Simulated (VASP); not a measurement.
Data:

```xyz
3
Lattice="0.0000 3.3253 3.3253 3.3253 0.0000 3.3253 3.3253 3.3253 0.0000" Properties=species:S:1:pos:R:3 pbc="T T T"
Mg     1.6627     1.6627     1.6627
Mg     4.9880     4.9880     4.9880
Sn     0.0000     0.0000     0.0000
```

Method: LDA (Ceperley-Alder, Perdew-Zunger), VASP's LDA PAW potentials (set 64) (plane waves; VASP). Run with 520 eV cut-off, Gaussian smearing of 0.050 eV, potentials Mg Sn_d.

Unless said otherwise, spin-orbit coupling is left out, though it shifts the bands of the heavy elements here.

Q: Predict the band gap (along the path) with the smallest direct gap where there is one.

A: 
```
Quantity                                                      Value
-------------------------  ----------------------------------------
band gap (along the path)  none (metal, semimetal or under 0.01 eV)
```

The compound is Mg2Sn in the antifluorite structure. It was relaxed first.
